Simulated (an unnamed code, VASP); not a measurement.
**Cross-check of TiSn (rocksalt type (invented)) between VASP and the unnamed code**

Aim: how closely do two programs agree when they are given the same cell, functional and k mesh? The cell is generated by rule, not measured, and may not be a known phase. The cell is taken from a series of runs on this material, whose earlier steps may have relaxed, scaled, displaced or heated it; both programs get it as it stands.

Main program and level: unnamed code; plane waves, with VASP 6.6.1 beside it; LDA.

## Step 1: Starting point

It takes space group Fm-3m (No. 225, cubic). The conventional cell has a = 5.463 Å, b = 5.463 Å, c = 5.463 Å, α = 90.00°, β = 90.00°, γ = 90.00°. Nearest to Ti lie 6 Sn at 2.73 Å. Nearest to Sn lie 6 Ti at 2.73 Å. Farther neighbours are not listed.

## Step 2: unnamed code: relaxation of cell and atoms, LDA

The unnamed code runs on its default PAW (the set named soft_2) files.

The relaxed volume is the usual yardstick between codes: in a stiff, nearly cubic crystal its relative difference is about their pressure difference at one cell divided by the bulk modulus.

The input, input.yaml:

```yaml
crystal:
  lattice:
    - [0.0, 2.7313966701, 2.7313966701]
    - [2.7313966701, 0.0, 2.7313966701]
    - [2.7313966701, 2.7313966701, 0.0]
  atoms:
    - { symbol: Ti, position: [0.0, 0.0, 0.0] }
    - { symbol: Sn, position: [0.5, 0.5, 0.5] }
kpoints:
  mp_grid: { grid: [14, 14, 14] }
hamiltonian:
  xc: lda
scf:
  occupations: { method: gaussian, width: 0.1 }
output:
  forces: true
  stress: true
  eigenvalues: true
  write_density: true
  write_potential: true
  elf: true
  volumetric_format: npy
relax:
  adjacent_minimum: "off"
  f_tol: 0.005
  max_steps: 80
  cell: { stress_tol: 0.05 }
```

Run with:

```sh
> dft run input.yaml --threads 2 --pin off --max-ram 5120MiB --backend cpu --events-out ev --progress --plain --runs-dir out
```

Numbers of over 12 decimals in the logs are rounded to 6 here.

Output:

```text
Engine: dft, aarch64-unknown-linux-gnu
Pseudopotentials: kind: paw
Pseudopotential: Ti, paw, valence charge 12, recommended cutoff 420 eV (normal), Ti.paw
Pseudopotential: Sn, paw, valence charge 14, recommended cutoff 420 eV (normal), Sn.paw
Functional definition: SPW92
  exchange = slater_x
  correlation = pw_c
Crystal: 2 atoms, lattice volume = 40.755 Å³
Basis set: ecut = 420 eV, 821 PW (Γ)
Bands: 17, of which v1, the nominal top of the filled ones, is band 13 counted from 1 (12 counted from 0)
Symmetry: 48 space group operations
Space group: Fm-3m (ITA 225), of the structure as read, at distance tolerance 3.4e-5 Å
k-points: 104 of 2744
Non-local potential: Ti, projectors of the file, l = 0: 3, l = 1: 2, l = 2: 3, l = 3: 1
Non-local potential: Sn, projectors of the file, l = 0: 2, l = 1: 2, l = 2: 2, l = 3: 2
PAW form: soft (Blöchl's): semilocal exchange-correlation on the pseudo side does not see the compensation charge
PAW frozen core: Ti, regenerated for the run's functional, and the local potential with it (the file was generated under x = pbe(κ = 0.804, μ = 0.219515), c = pbe(β = 0.066725))
PAW frozen core: Sn, regenerated for the run's functional, and the local potential with it (the file was generated under x = pbe(κ = 0.804, μ = 0.219515), c = pbe(β = 0.066725))
PAW one-centre angular grid: Ti, 590 points (default); XC on 64 Gauss nodes
PAW one-centre angular grid: Sn, 590 points (default); XC on 64 Gauss nodes
Initial density: superposition of atomic densities (neutral atoms: chi_scale 0, normalization atom), corrected by the library's trained network
Initial wavefunctions: pseudopotential atomic-orbital guess
Functional: x = slater, c = lda
SCF iter   1: F=—  HF=-8330.127580 eV  |F-HF|=—  |Δ(HF+E_count)|=         —  Δρ=1.14e-2  dr2=5.37e-2  ethr=1.77e-3  ⟨swp⟩=5.2  Hψ=8883  notcnv=0
preconditioner: auto → Kerker (q_TF=auto, 2.531 Å⁻¹)  [metal: Δε(μ)=0.032 eV  Ē_g=14.803 eV  σ=0.100 eV  W_gap=0.18  n_scr=14 (ndim 8)  ℏωp=24.7 eV  f_vac=0.000  D(μ)=0.73/eV (n_scr^D=0)]
SCF iter   2: F=—  HF=-8330.118822 eV  |F-HF|=—  |Δ(HF+E_count)|=   8.76e-3  Δρ=5.45e-3  dr2=1.40e-2  ethr=2.07e-4  ⟨swp⟩=2.0  Hψ=2967  notcnv=0
SCF iter   3: F=—  HF=-8330.115815 eV  |F-HF|=—  |Δ(HF+E_count)|=   3.01e-3  Δρ=8.67e-4  dr2=4.83e-4  ethr=5.37e-5  ⟨swp⟩=2.0  Hψ=2012  notcnv=0
SCF iter   4: F=—  HF=-8330.115655 eV  |F-HF|=—  |Δ(HF+E_count)|=   1.61e-4  Δρ=2.55e-4  dr2=4.12e-5  ethr=1.86e-6  ⟨swp⟩=2.0  Hψ=2152  notcnv=0
SCF iter   5: F=—  HF=-8330.115637 eV  |F-HF|=—  |Δ(HF+E_count)|=   1.75e-5  Δρ=5.29e-5  dr2=9.57e-7  ethr=1.59e-7  ⟨swp⟩=2.0  Hψ=2702  notcnv=0
SCF iter   6: F=—  HF=-8330.115637 eV  |F-HF|=—  |Δ(HF+E_count)|=   2.33e-7  Δρ=2.01e-5  dr2=1.28e-7  ethr=3.85e-10  ⟨swp⟩=9.6  Hψ=12064  notcnv=0
SCF iter   7: F=-8330.115637 eV  HF=-8330.115637 eV  |F-HF|=5.40e-9  |Δ(HF+E_count)|=   7.73e-9  Δρ=4.80e-6  dr2=1.20e-8  ethr=3.85e-10  ⟨swp⟩=8.4  Hψ=10947  notcnv=0
SCF 1 converged in 7 iterations: F = -8330.115637 eV  dr2 = 1.20e-8
  greatest PAW one-centre occupation: 0.999 electrons in one spin orbital (limit 2), on the Ti atom at site 0 (counted from 0), in its partial waves of l = 0
relax step   1: F+E_penalty+E_count = -8330.11563693 eV  Δ(F+E_penalty+E_count) = +0.000e0 eV  max|allowed force component| = 3.632e-29 eV/Å  Δτ_max = 0.0000 Å  P = -0.036 GPa  Ω = 40.755 Å³  (7 SCF iters, dr2 threshold 1.00e-7 eV, accepted)
Initial density: handed on by an earlier stage of this run
Initial wavefunctions: pseudopotential atomic-orbital guess (no wavefunctions were taken with the density)
iter 1 solved again at ethr=9.52e-9 eV; its pass at ethr=3.10e-3 eV (dr2=2.48e-6 eV) is discarded
SCF iter   1: F=—  HF=-8330.115638 eV  |F-HF|=—  |Δ(HF+E_count)|=         —  Δρ=4.80e-6  dr2=1.20e-8  ethr=9.52e-9  ⟨swp⟩=4.0  Hψ=13495  notcnv=0
preconditioner: auto → Kerker (q_TF=auto, 2.531 Å⁻¹)  [metal: Δε(μ)=0.009 eV  Ē_g=14.719 eV  σ=0.100 eV  W_gap=0.05  n_scr=14 (ndim 8)  ℏωp=24.7 eV  f_vac=0.000  D(μ)=0.81/eV (n_scr^D=0)]
SCF iter   2: F=—  HF=-8330.115637 eV  |F-HF|=—  |Δ(HF+E_count)|=   6.24e-7  Δρ=2.93e-6  dr2=4.50e-9  ethr=4.62e-11  ⟨swp⟩=1.8  Hψ=2290  notcnv=0
SCF iter   3: F=—  HF=-8330.115637 eV  |F-HF|=—  |Δ(HF+E_count)|=  2.40e-10  Δρ=5.58e-7  dr2=1.44e-10  ethr=1.73e-11  ⟨swp⟩=1.9  Hψ=1912  notcnv=0
iter 4 did not close the SCF: its close was put off for the readings that it lacked (scf_convergence_deferred on its scf_iter line)
SCF iter   4: F=-8330.115637 eV  HF=-8330.115637 eV  |F-HF|=3.64e-12  |Δ(HF+E_count)|=  1.82e-11  Δρ=1.24e-7  dr2=6.38e-12  ethr=1.00e-12  ⟨swp⟩=1.7  Hψ=1887  notcnv=0
iter 5 did not close the SCF: its close was put off for the readings that it lacked (scf_convergence_deferred on its scf_iter line)
SCF iter   5: F=-8330.115637 eV  HF=-8330.115637 eV  |F-HF|=0.00e0  |Δ(HF+E_count)|=  3.64e-12  Δρ=2.49e-8  dr2=4.34e-13  ethr=1.00e-12  ⟨swp⟩=1.0  Hψ=1768  notcnv=0
iter 6 did not close the SCF: its close was put off for the readings that it lacked (scf_convergence_deferred on its scf_iter line)
SCF iter   6: F=-8330.115637 eV  HF=-8330.115637 eV  |F-HF|=0.00e0  |Δ(HF+E_count)|=    0.00e0  Δρ=8.16e-9  dr2=2.42e-14  ethr=1.00e-12  ⟨swp⟩=1.0  Hψ=1768  notcnv=0
iter 7 did not close the SCF: its close was put off for the readings that it lacked (scf_convergence_deferred on its scf_iter line)
SCF iter   7: F=-8330.115637 eV  HF=-8330.115637 eV  |F-HF|=1.82e-12  |Δ(HF+E_count)|=    0.00e0  Δρ=2.16e-9  dr2=2.90e-15  ethr=1.00e-12  ⟨swp⟩=1.0  Hψ=1768  notcnv=0
SCF iter   8: F=-8330.115637 eV  HF=-8330.115637 eV  |F-HF|=3.64e-12  |Δ(HF+E_count)|=  3.64e-12  Δρ=2.30e-10  dr2=1.10e-17  ethr=1.00e-12  ⟨swp⟩=2.9  Hψ=5039  notcnv=0
SCF 2 converged in 8 iterations: F = -8330.115637 eV  dr2 = 1.10e-17
relax step   2: F+E_penalty+E_count = -8330.11563694 eV  Δ(F+E_penalty+E_count) = -5.708e-9 eV  max|allowed force component| = 5.312e-29 eV/Å  Δτ_max = 0.0000 Å  P = -0.036 GPa  Ω = 40.755 Å³  stress off target by 3.60e-2 GPa  SCF on the basis re-selected at this cell (its energy is not comparable with the rows above)  (8 SCF iters)
basis re-selected at this cell: Δ(F+E_penalty+E_count) = -5.708e-9 eV, ΔP = +0.000 GPa vs the last step (what re-selecting the basis moved, of the pressure what is left beyond the Pulay correction that the steps carried, after the strain that the cell walked since its last selection, with what the two solves' SCF thresholds leave and, on support functions, any second-order correction that the steps lacked; it is no m [...]
SCF converged after 8 iterations
Free energy (F): -8330.115637 eV
Harris-Foulkes:  -8330.115637 eV  (|F-HF|=3.64e-12)
Internal energy: -8330.111603 eV  (E = F + TS)
E sigma→0 (E₀):  -8330.113620 eV
Entropy (-TS):   -0.004034 eV (-2.017 meV/atom)
Fermi energy:    12.664393 eV
--- Per-component energies (eV) ---
  E_band       = -217.823716
  E_kinetic    = 463.893924
  E_local      = -1625.908550  (includes V_loc(G=0)·N_el)
  E_nonlocal   = -14.212222
  E_hartree    = 854.948550
  E_xc         = -476.824021
  E_vxc        = -221.792356  (∫ρ·V_xc dr)
  E_paw        = -4995.654748  (= ΣΔE_a)
  E_vpaw       = -529.701708  (= ΣTr[D̂ρ^β])
  E_aug_tail   = 0.000098  (compensation charges beyond the density's cutoff)
  E_ewald      = -2537.105481
  E_core_change = 0.750849  (= ΣΔE_core)
  E_smearing   = -0.004034  (= −TS)
  E_closure    = 0.000000  (closes the sum)
  Σ components = -8330.115637   (vs F -8330.115637, Δ=0.00e0)
--- Forces (eV/Å), atoms counted from 1 ---
  atom   1  Ti    -0.00000000     0.00000000     0.00000000
  atom   2  Sn     0.00000000    -0.00000000    -0.00000000
  max |Σ_I F_I| component: 1.04e-28 eV/Å
--- Stress (GPa, compression-positive) ---
       -0.036046       0.000000      -0.000000
       -0.000000      -0.036046       0.000000
       -0.000000       0.000000      -0.036046
  P = ⅓ Tr σ = -0.0360 GPa (-0.360 kbar)
--- Band table (eV; the first three rows and the last of 104) ---
  k-point 0: bands = [... 9 lower, 2.5886, 12.7326, 12.7326, 12.7326, 13.2325, 13.2325, 16.2935, 16.2935]
  k-point 1: bands = [... 9 lower, 2.6696, 12.5899, 12.7212, 12.7212, 13.1054, 13.1054, 15.9617, 16.5071]
  k-point 2: bands = [... 9 lower, 2.9107, 12.1278, 12.5054, 12.5054, 13.0221, 13.0221, 15.3035, 17.0192]
  k-point 103: bands = [... 9 lower, 5.8200, 9.7297, 10.1621, 10.7616, 13.9352, 14.0434, 14.0610, 14.4261]
--- Relaxed structure (1 steps of the walk, 1 accepted, 1 SCFs on fresh bases) ---
  F+E_penalty+E_count = -8330.11563694 eV   max|allowed force component| = 5.312e-29 eV/Å   (the final SCF, on the basis selected at the relaxed cell)
  cell:  # Å, volume = 40.7553 Å³
    - [0.0, 2.7313966701, 2.7313966701]
    - [2.7313966701, 0.0, 2.7313966701]
    - [2.7313966701, 2.7313966701, 0.0]
  atoms:
    - { symbol: Ti, position: [0.0, 0.0, 0.0] }
    - { symbol: Sn, position: [0.5, 0.5, 0.5] }
```

It took 5.2 s on 2 threads of Arm Neoverse V2, shared host.

(Continued in part 2 of 2.)

[Lines on the potential files, build, host, timing and source positions are cut from VASP's logs without a mark.]

[Logs are printed without paths, hosts, clocks, repeated set-up lines and the standing remarks that a program may print on its own settings, such as how far it seeks lower states.]

[Hosts, paths, dates, database ids (printed as entryN), source tags and the programs' standing remarks are cut or masked in the printed files.]

[VASP runs that did not converge can be left out without a line of their own.]
